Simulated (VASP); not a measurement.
Calculation: LDA (Ceperley-Alder, Perdew-Zunger), VASP's LDA PAW potentials (set 64) (plane waves; VASP).

VASP ran on this input.

File KPOINTS:
```
Automatic mesh
0
Gamma
3 3 3
0 0 0
```

File POSCAR:
```
ZrIr3
1
    7.8350336546     0.0000000000     0.0000000000
    0.0000000000     7.8350336546     0.0000000000
    0.0000000000     0.0000000000     7.8350336546
Zr Ir
8 24
Direct
  0.0000000000   0.0000000000   0.0000000000
  0.0000000000   0.0000000000   0.5000000000
  0.0000000000   0.5000000000   0.0000000000
  0.0000000000   0.5000000000   0.5000000000
  0.5000000000   0.0000000000   0.0000000000
  0.5000000000   0.0000000000   0.5000000000
  0.5000000000   0.5000000000   0.0000000000
  0.5000000000   0.5000000000   0.5000000000
  0.2500000000   0.2500000000   0.0000000000
  0.2500000000   0.2500000000   0.5000000000
  0.2500000000   0.7500000000   0.0000000000
  0.2500000000   0.7500000000   0.5000000000
  0.7500000000   0.2500000000   0.0000000000
  0.7500000000   0.2500000000   0.5000000000
  0.7500000000   0.7500000000   0.0000000000
  0.7500000000   0.7500000000   0.5000000000
  0.0000000000   0.2500000000   0.2500000000
  0.0000000000   0.2500000000   0.7500000000
  0.0000000000   0.7500000000   0.2500000000
  0.0000000000   0.7500000000   0.7500000000
  0.5000000000   0.2500000000   0.2500000000
  0.5000000000   0.2500000000   0.7500000000
  0.5000000000   0.7500000000   0.2500000000
  0.5000000000   0.7500000000   0.7500000000
  0.2500000000   0.0000000000   0.2500000000
  0.2500000000   0.0000000000   0.7500000000
  0.2500000000   0.5000000000   0.2500000000
  0.2500000000   0.5000000000   0.7500000000
  0.7500000000   0.0000000000   0.2500000000
  0.7500000000   0.0000000000   0.7500000000
  0.7500000000   0.5000000000   0.2500000000
  0.7500000000   0.5000000000   0.7500000000
```

### INCAR
```
SYSTEM = ZrIr3
PREC = Accurate
ENCUT = 400
EDIFF = 1E-7
NELM = 100
ALGO = Normal
LREAL = .FALSE.
LASPH = .TRUE.
ISMEAR = 1
SIGMA = 0.1
LMAXMIX = 6
LWAVE = .FALSE.
LCHARG = .FALSE.
IBRION = 6
NFREE = 2
POTIM = 0.015
NSW = 1
ISIF = 2
LPHON_DISPERSION = .TRUE.
```

File QPOINTS:
```
k-points along high-symmetry lines
13
Line-mode
Cartesian
  0.000000   0.000000   0.000000 ! GAMMA
  0.000000   0.127632   0.000000 ! X

  0.000000   0.127632   0.000000 ! X
  0.127632   0.127632   0.000000 ! M

  0.127632   0.127632   0.000000 ! M
  0.000000   0.000000   0.000000 ! GAMMA

  0.000000   0.000000   0.000000 ! GAMMA
  0.127632   0.127632   0.127632 ! R

  0.127632   0.127632   0.127632 ! R
  0.000000   0.127632   0.000000 ! X

  0.127632   0.127632   0.127632 ! R
  0.127632   0.127632   0.000000 ! M
```

POTCAR, in this order: Zr_sv Ir (LDA.64 set). Program: vasp_std.

The resulting files:

### OSZICAR
```
...
DAV:   4    -0.363984578057E+03   -0.31233E+02   -0.30948E+02  2448   0.409E+01
DAV:   5    -0.365415367848E+03   -0.14308E+01   -0.14281E+01  2448   0.696E+00    0.861E+01
DAV:   6    -0.350157363929E+03    0.15258E+02   -0.45693E+01  2237   0.223E+01    0.331E+01
DAV:   7    -0.347091455648E+03    0.30659E+01   -0.10582E+01  1813   0.776E+00    0.850E+00
DAV:   8    -0.346742260374E+03    0.34920E+00   -0.20066E+00  2210   0.483E+00    0.271E+00
DAV:   9    -0.346701076550E+03    0.41184E-01   -0.11962E-01  2184   0.862E-01    0.127E+00
DAV:  10    -0.346690743356E+03    0.10333E-01   -0.33420E-02  2160   0.644E-01    0.217E-01
DAV:  11    -0.346690171231E+03    0.57213E-03   -0.29449E-03  2176   0.149E-01    0.579E-02
DAV:  12    -0.346690211947E+03   -0.40715E-04   -0.26595E-04  2352   0.398E-02    0.194E-02
DAV:  13    -0.346690213036E+03   -0.10898E-05   -0.17603E-05  2136   0.131E-02    0.603E-03
DAV:  14    -0.346690213022E+03    0.14785E-07   -0.10089E-06  1928   0.254E-03    0.199E-03
DAV:  15    -0.346690212989E+03    0.32251E-07   -0.10392E-07  1016   0.997E-04
   1 F= -.34669021E+03 E0= -.34670171E+03  d E =0.344937E-01
 Found     3 degrees of freedom:
       N       E                     dE             d eps       ncg     rms          rms(c)
DAV:   1    -0.346684943967E+03    0.52691E-02   -0.10772E+00  2368   0.249E+00    0.168E-01
DAV:   2    -0.346688607564E+03   -0.36636E-02   -0.38692E-02  2744   0.622E-01    0.117E-01
DAV:   3    -0.346688602337E+03    0.52266E-05   -0.18439E-03  3488   0.192E-01    0.873E-02
DAV:   4    -0.346688559910E+03    0.42427E-04   -0.27260E-04  3544   0.738E-02    0.593E-02
DAV:   5    -0.346688562086E+03   -0.21759E-05   -0.11059E-04  3392   0.483E-02    0.360E-02
DAV:   6    -0.346688547922E+03    0.14164E-04   -0.65157E-05  3824   0.403E-02    0.903E-03
DAV:   7    -0.346688547696E+03    0.22671E-06   -0.75129E-06  2904   0.823E-03    0.398E-03
DAV:   8    -0.346688547743E+03   -0.47548E-07   -0.61738E-07  2704   0.255E-03
   2 F= -.34668855E+03 E0= -.34670004E+03  d E =0.344713E-01
       N       E                     dE             d eps       ncg     rms          rms(c)
DAV:   1    -0.346676060597E+03    0.12487E-01   -0.36329E+00  2277   0.444E+00    0.319E-01
DAV:   2    -0.346688825620E+03   -0.12765E-01   -0.13539E-01  2728   0.115E+00    0.231E-01
DAV:   3    -0.346688740985E+03    0.84635E-04   -0.70813E-03  3460   0.381E-01    0.166E-01
DAV:   4    -0.346688590490E+03    0.15050E-03   -0.99143E-04  3616   0.141E-01    0.109E-01
DAV:   5    -0.346688604571E+03   -0.14081E-04   -0.40978E-04  3392   0.951E-02    0.698E-02
DAV:   6    -0.346688548057E+03    0.56514E-04   -0.23670E-04  3864   0.776E-02    0.162E-02
DAV:   7    -0.346688547620E+03    0.43751E-06   -0.22254E-05  2960   0.143E-02    0.664E-03
DAV:   8    -0.346688547763E+03   -0.14379E-06   -0.20806E-06  3416   0.509E-03    0.270E-03
DAV:   9    -0.346688547745E+03    0.18579E-07   -0.22521E-07  1784   0.313E-03
   3 F= -.34668855E+03 E0= -.34670004E+03  d E =0.344713E-01
       N       E                     dE             d eps       ncg     rms          rms(c)
DAV:   1    -0.346683935470E+03    0.46123E-02   -0.20035E+00  2998   0.333E+00    0.190E-01
DAV:   2    -0.346688786926E+03   -0.48515E-02   -0.51691E-02  3600   0.736E-01    0.149E-01
DAV:   3    -0.346688769562E+03    0.17363E-04   -0.27999E-03  4612   0.215E-01    0.117E-01
DAV:   4    -0.346688641671E+03    0.12789E-03   -0.49641E-04  4832   0.901E-02    0.706E-02
DAV:   5    -0.346688604316E+03    0.37355E-04   -0.29527E-04  4453   0.641E-02    0.319E-02
DAV:   6    -0.346688585017E+03    0.19300E-04   -0.92674E-05  4976   0.489E-02    0.102E-02
DAV:   7    -0.346688582876E+03    0.21410E-05   -0.13456E-05  4312   0.138E-02    0.609E-03
DAV:   8    -0.346688582115E+03    0.76117E-06   -0.36073E-06  4392   0.886E-03    0.301E-03
DAV:   9    -0.346688581738E+03    0.37665E-06   -0.88558E-07  3880   0.365E-03    0.140E-03
DAV:  10    -0.346688581598E+03    0.14035E-06   -0.18499E-07  2048   0.233E-03    0.942E-04
DAV:  11    -0.346688581472E+03    0.12510E-06   -0.18426E-07  1960   0.162E-03    0.583E-04
DAV:  12    -0.346688581431E+03    0.41648E-07   -0.10175E-07  1832   0.118E-03
   4 F= -.34668858E+03 E0= -.34670007E+03  d E =0.344753E-01
       N       E                     dE             d eps       ncg     rms          rms(c)
DAV:   1    -0.346685938515E+03    0.26430E-02   -0.29884E+00  2998   0.283E+00    0.306E-01
DAV:   2    -0.346689238409E+03   -0.32999E-02   -0.40921E-02  4104   0.586E-01    0.219E-01
DAV:   3    -0.346688904691E+03    0.33372E-03   -0.25673E-03  4328   0.174E-01    0.160E-01
DAV:   4    -0.346688683359E+03    0.22133E-03   -0.13262E-03  4536   0.153E-01    0.924E-02
DAV:   5    -0.346688630000E+03    0.53359E-04   -0.71521E-04  4520   0.114E-01    0.445E-02
DAV:   6    -0.346688590676E+03    0.39324E-04   -0.16553E-04  4808   0.633E-02    0.170E-02
DAV:   7    -0.346688582921E+03    0.77547E-05   -0.38132E-05  4216   0.196E-02    0.991E-03
DAV:   8    -0.346688581373E+03    0.15482E-05   -0.91145E-06  4384   0.136E-02    0.430E-03
DAV:   9    -0.346688581348E+03    0.25218E-07   -0.12404E-06  4000   0.474E-03    0.201E-03
DAV:  10    -0.346688581303E+03    0.44442E-07   -0.19773E-07  2144   0.277E-03
   5 F= -.34668858E+03 E0= -.34670007E+03  d E =0.344757E-01
       N       E                     dE             d eps       ncg     rms          rms(c)
DAV:   1    -0.346686606848E+03    0.19745E-02   -0.18915E+00  2250   0.229E+00    0.194E-01
DAV:   2    -0.346688868882E+03   -0.22620E-02   -0.24992E-02  3144   0.456E-01    0.154E-01
DAV:   3    -0.346688750323E+03    0.11856E-03   -0.98278E-04  3280   0.108E-01    0.114E-01
DAV:   4    -0.346688643959E+03    0.10636E-03   -0.44611E-04  3424   0.924E-02    0.720E-02
DAV:   5    -0.346688586197E+03    0.57762E-04   -0.37019E-04  3320   0.784E-02    0.328E-02
DAV:   6    -0.346688562151E+03    0.24046E-04   -0.93652E-05  3424   0.479E-02    0.811E-03
DAV:   7    -0.346688560078E+03    0.20728E-05   -0.13727E-05  3248   0.130E-02    0.629E-03
DAV:   8    -0.346688558577E+03    0.15006E-05   -0.40226E-06  3128   0.914E-03    0.242E-03
DAV:   9    -0.346688557932E+03    0.64488E-06   -0.12952E-06  3112   0.459E-03    0.172E-03
DAV:  10    -0.346688557643E+03    0.28888E-06   -0.33159E-07  1880   0.289E-03    0.769E-04
DAV:  11    -0.346688557398E+03    0.24527E-06   -0.37246E-07  2160   0.196E-03    0.861E-04
DAV:  12    -0.346688557277E+03    0.12088E-06   -0.12109E-07  1496   0.141E-03    0.422E-04
DAV:  13    -0.346688557157E+03    0.12024E-06   -0.19484E-07  1816   0.126E-03    0.470E-04
DAV:  14    -0.346688557089E+03    0.68459E-07   -0.15417E-07  1632   0.112E-03
   6 F= -.34668856E+03 E0= -.34670005E+03  d E =0.344644E-01
       N       E                     dE             d eps       ncg     rms          rms(c)
DAV:   1    -0.346685075822E+03    0.34813E-02   -0.30598E+00  2244   0.282E+00    0.237E-01
DAV:   2    -0.346689157639E+03   -0.40818E-02   -0.43866E-02  3288   0.622E-01    0.239E-01
DAV:   3    -0.346688893844E+03    0.26379E-03   -0.13998E-03  3277   0.138E-01    0.187E-01
DAV:   4    -0.346688753598E+03    0.14025E-03   -0.38492E-04  3408   0.806E-02    0.144E-01
DAV:   5    -0.346688626080E+03    0.12752E-03   -0.90274E-04  3208   0.105E-01    0.620E-02
DAV:   6    -0.346688559317E+03    0.66763E-04   -0.27021E-04  3512   0.822E-02    0.131E-02
DAV:   7    -0.346688559011E+03    0.30631E-06   -0.31704E-05  3152   0.209E-02    0.108E-02
DAV:   8    -0.346688557244E+03    0.17669E-05   -0.82841E-06  3144   0.137E-02    0.433E-03
DAV:   9    -0.346688557262E+03   -0.18139E-07   -0.20441E-06  3096   0.626E-03    0.309E-03
DAV:  10    -0.346688557127E+03    0.13556E-06   -0.57047E-07  2360   0.392E-03    0.112E-03
DAV:  11    -0.346688557119E+03    0.79635E-08   -0.12140E-07  1440   0.172E-03
   7 F= -.34668856E+03 E0= -.34670005E+03  d E =0.344648E-01
```

OUTCAR:
```
------------------------ aborting loop because EDIFF is reached ----------------------------------------
  FORCE on cell =-STRESS in cart. coord.  units (eV):
  Direction    XX          YY          ZZ          XY          YZ          ZX
  --------------------------------------------------------------------------------------
  Total       -0.4055181     -0.4055181     -0.4059821      0.0000000      0.0000000      0.0000000
  in kB       -1.3508222     -1.3508222     -1.3523679      0.0000000      0.0000000      0.0000000
  external PRESSURE =      -1.3513374 kB  Pullay stress =       0.0000000 kB
  volume of cell :      480.98
      direct lattice vectors                 reciprocal lattice vectors
     7.835033655  0.000000000  0.000000000     0.127631870  0.000000000  0.000000000
     0.000000000  7.835033655  0.000000000     0.000000000  0.127631870  0.000000000
     0.000000000  0.000000000  7.835033655     0.000000000  0.000000000  0.127631870
 POSITION                                       TOTAL-FORCE (eV/Angst)
 -----------------------------------------------------------------------------------
      0.00000      0.00000      0.00000        -0.000205     -0.000205      0.000439
      0.00000      0.00000      3.91752        -0.000062     -0.000062     -0.004623
      0.00000      3.91752      0.00000        -0.000205      0.000205      0.000439
      0.00000      3.91752      3.91752        -0.000062      0.000062     -0.004623
      3.91752      0.00000      0.00000         0.000205     -0.000205      0.000439
      3.91752      0.00000      3.91752         0.000062     -0.000062     -0.004623
      3.91752      3.91752      0.00000         0.000205      0.000205      0.000439
      3.91752      3.91752      3.91752         0.000062      0.000062     -0.004623
      1.95876      1.95876     -0.01500        -0.000000     -0.000000      0.220898
      1.95876      1.95876      3.91752        -0.000000     -0.000000     -0.033553
      1.95876      5.87628      0.00000        -0.000000     -0.000000      0.001079
      1.95876      5.87628      3.91752        -0.000000     -0.000000     -0.012244
      5.87628      1.95876      0.00000        -0.000000     -0.000000      0.001079
      5.87628      1.95876      3.91752        -0.000000     -0.000000     -0.012244
      5.87628      5.87628      0.00000        -0.000000     -0.000000      0.010756
      5.87628      5.87628      3.91752        -0.000000     -0.000000      0.005660
      0.00000      1.95876      1.95876         0.023121     -0.000000     -0.016324
      0.00000      1.95876      5.87628        -0.024304     -0.000000     -0.017338
      0.00000      5.87628      1.95876        -0.003645     -0.000000     -0.003810
      0.00000      5.87628      5.87628         0.003661     -0.000000     -0.003701
      3.91752      1.95876      1.95876        -0.023121     -0.000000     -0.016324
      3.91752      1.95876      5.87628         0.024304     -0.000000     -0.017338
      3.91752      5.87628      1.95876         0.003645     -0.000000     -0.003810
      3.91752      5.87628      5.87628        -0.003661     -0.000000     -0.003701
      1.95876      0.00000      1.95876        -0.000000      0.023121     -0.016324
      1.95876      0.00000      5.87628        -0.000000     -0.024304     -0.017338
      1.95876      3.91752      1.95876        -0.000000     -0.023121     -0.016324
      1.95876      3.91752      5.87628        -0.000000      0.024304     -0.017338
      5.87628      0.00000      1.95876        -0.000000     -0.003645     -0.003810
      5.87628      0.00000      5.87628        -0.000000      0.003661     -0.003701
      5.87628      3.91752      1.95876        -0.000000      0.003645     -0.003810
      5.87628      3.91752      5.87628        -0.000000     -0.003661     -0.003701
 -----------------------------------------------------------------------------------
    total drift:                               -0.000002     -0.000000     -0.000018
  FREE ENERGIE OF THE ION-ELECTRON SYSTEM (eV)
  ---------------------------------------------------
  free  energy   TOTEN  =      -346.6885571187 eV

  energy  without entropy=     -346.7230219045  energy(sigma->0) =     -346.70004538
```
(Selected blocks of OUTCAR.)

The cell is a supercell, built from a database entry that may be metastable or hypothetical.
